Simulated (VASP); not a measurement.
A cell of BN (wurtzite) near equilibrium:

```
CELL_PARAMETERS angstrom
      1.27122    -2.20182     0.00000
      1.27122     2.20182     0.00000
      0.00000     0.00000     4.20502
ATOMIC_POSITIONS crystal
  B  0.66667 0.33333 0.50025
  B  0.33333 0.66667 0.00025
  N  0.66667 0.33333 0.87475
  N  0.33333 0.66667 0.37475
```

These are PBEsol GGA, VASP's PBE PAW potentials (set 64) (plane waves; VASP) values and carry that method's errors.

```
run               ΔE (meV/atom)    σxx    σyy    σzz  largest shear component, with its sign (GPa)
----------------  -------------  -----  -----  -----  --------------------------------------------
as it is                    0.0  -0.31  -0.31  -0.23                                          0.00
after one change            6.9  11.96  11.96  12.24                                          0.00
```
Stress is in GPa, positive when the cell is compressed.

Problem. Which change was made?
A. shear strain γ_xz = +4.0 %
B. isotropic strain of -2.0 %
C. uniaxial strain of +0.5 % along z
D. isotropic strain of -1.0 %

Solution. D, isotropic strain of -1.0 %

The compound is BN in the wurtzite structure, a metastable high-pressure form.
